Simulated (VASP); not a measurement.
Method: r2SCAN meta-GGA, VASP's PBE PAW potentials (set 64) (plane waves; VASP).

VASP input:

**POSCAR**
```
Ag2S
1
    0.0000000000     3.0901586362     3.0901586362
    3.0901586362     0.0000000000     3.0901586362
    3.0901586362     3.0901586362     0.0000000000
Ag S
2 1
Direct
  0.7500000000   0.7500000000   0.7500000000
  0.2500000000   0.2500000000   0.2500000000
  0.0000000000   0.0000000000   0.0000000000
```

### KPOINTS
```
Regular mesh
0
gamma
  8 8 8
```

### INCAR
```
SYSTEM=Ag2S
PREC=Accurate; ENCUT=400; LREAL=.False.
LASPH=.True.
EDIFF=1E-6; NELM=100; ALGO=Normal
LMAXMIX=4; LMIXTAU=.True.
ISMEAR=1; SIGMA=0.1
METAGGA=R2SCAN
IBRION=2; NSW=60; ISIF=3
EDIFFG=-0.02
LWAVE=.False.; LCHARG=.False.
```

POTCAR, in this order: Ag S (PBE.64 set). Program: vasp_std.

What VASP printed:

File OSZICAR:
```
       N       E                     dE             d eps       ncg     rms          rms(c)
DAV:   1     0.874410513698E+02    0.87441E+02   -0.12370E+04  1044   0.120E+03
DAV:   2    -0.543379843424E+02   -0.14178E+03   -0.13722E+03  1136   0.266E+02
DAV:   3    -0.590182524512E+02   -0.46803E+01   -0.46368E+01  1206   0.484E+01
DAV:   4    -0.590657140075E+02   -0.47462E-01   -0.47400E-01  1152   0.524E+00
DAV:   5    -0.590663537034E+02   -0.63970E-03   -0.63963E-03  1232   0.624E-01    0.106E+01
DAV:   6    -0.506948300421E+02    0.83715E+01   -0.11439E+01  1046   0.367E+01    0.113E+01
DAV:   7    -0.509114494248E+02   -0.21662E+00   -0.83729E-01  1050   0.935E+00    0.607E+00
DAV:   8    -0.507576170449E+02    0.15383E+00   -0.51555E-01  1044   0.606E+00    0.174E+00
DAV:   9    -0.509136697351E+02   -0.15605E+00   -0.12649E-01  1060   0.279E+00    0.551E-01
DAV:  10    -0.509124228719E+02    0.12469E-02   -0.60415E-03  1118   0.897E-01    0.248E-01
DAV:  11    -0.509123714785E+02    0.51393E-04   -0.48224E-03  1068   0.622E-01    0.131E-01
DAV:  12    -0.509124641861E+02   -0.92708E-04   -0.15638E-03  1060   0.347E-01    0.680E-02
DAV:  13    -0.509125465707E+02   -0.82385E-04   -0.65723E-04  1058   0.257E-01    0.785E-02
DAV:  14    -0.509128572017E+02   -0.31063E-03   -0.14379E-04  1060   0.136E-01    0.375E-02
DAV:  15    -0.509128783873E+02   -0.21186E-04   -0.84873E-05  1122   0.845E-02    0.990E-03
DAV:  16    -0.509128837201E+02   -0.53328E-05   -0.51776E-06  1070   0.215E-02    0.263E-03
DAV:  17    -0.509128837920E+02   -0.71961E-07   -0.30743E-07   540   0.613E-03
   1 F= -.50912884E+02 E0= -.50912984E+02  d E =-.509129E+02
```

**OUTCAR**
```
------------------------ aborting loop because EDIFF is reached ----------------------------------------
  FORCE on cell =-STRESS in cart. coord.  units (eV):
  Direction    XX          YY          ZZ          XY          YZ          ZX
  --------------------------------------------------------------------------------------
  Total        0.0336924      0.0336924      0.0336924     -0.0000000      0.0000000     -0.0000000
  in kB        0.9146825      0.9146825      0.9146825     -0.0000000      0.0000000     -0.0000000
  external PRESSURE =       0.9146825 kB  Pullay stress =       0.0000000 kB
  volume of cell :       59.02
      direct lattice vectors                 reciprocal lattice vectors
     0.000000000  3.090158636  3.090158636    -0.161803991  0.161803991  0.161803991
     3.090158636  0.000000000  3.090158636     0.161803991 -0.161803991  0.161803991
     3.090158636  3.090158636  0.000000000     0.161803991  0.161803991 -0.161803991
 POSITION                                       TOTAL-FORCE (eV/Angst)
 -----------------------------------------------------------------------------------
      4.63524      4.63524      4.63524         0.000000     -0.000000      0.000000
      1.54508      1.54508      1.54508        -0.000000     -0.000000     -0.000000
      0.00000      0.00000      0.00000         0.000000      0.000000     -0.000000
 -----------------------------------------------------------------------------------
    total drift:                               -0.000000      0.000000      0.000000
  FREE ENERGIE OF THE ION-ELECTRON SYSTEM (eV)
  ---------------------------------------------------
  free  energy   TOTEN  =       -50.9128837920 eV

  energy  without entropy=      -50.9131834097  energy(sigma->0) =      -50.91298366

 reached required accuracy - stopping structural energy minimisation
```
(Selected blocks of OUTCAR.)

The structure comes from a computed database's Ag2S entry (Fm-3m); how it stands against other phases isn't given here. It was relaxed first. The start is the result of an earlier pass.
